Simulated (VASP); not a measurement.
Input:

```xyz
6
Lattice="1.7695 -6.7762 0.0000 1.7695 6.7762 0.0000 0.0000 0.0000 3.5741" Properties=species:S:1:pos:R:3 pbc="T T T"
Ti     1.7320    -5.3941     2.6632
Ti     1.7614     5.2478     0.8558
Si     1.7406    -0.7386     2.7361
Si     1.7662     0.8033     0.8864
Si     1.8286     3.4296     2.6864
Si     1.7883    -3.3480     0.8943
```

These are PBE GGA, VASP's PBE PAW potentials (set 64) (plane waves; VASP) values and carry that method's errors. Numerical set-up: 300 eV cut-off, 10×10×9 Γ-centred mesh, Fermi-Dirac smearing of 0.10 eV, potentials Ti_sv Si.

**Question.** The ions are relaxed. What does this cell relax into?

**Answer.** 
```xyz
6
Lattice="1.7695 -6.7762 0.0000 1.7695 6.7762 0.0000 0.0000 0.0000 3.5741" Properties=species:S:1:pos:R:3 pbc="T T T"
Ti     1.7684    -5.3777     2.6809
Ti     1.7699     5.3786     0.8931
Si     1.7672    -0.8032     2.6810
Si     1.7681     0.7999     0.8938
Si     1.7711     3.3940     2.6803
Si     1.7723    -3.3916     0.8932
```
Space group Cmcm (63), at a tolerance of 0.03 Å.

**Question.** How much energy does the relaxation gain?

**Answer.** The energy (σ→0) changes by -43.2 meV/atom, in 9 ionic steps.

The structure comes from a computed database's TiSi2 entry; how it stands against other phases isn't given here. In the starting cell atoms are displaced from their ideal sites. This run relaxes the ions in a fixed cell. The run is one of a series of settings (EDIFFG = -0.03, IBRION = 2, NSW = 50 against the base run), some of them coarse on purpose.
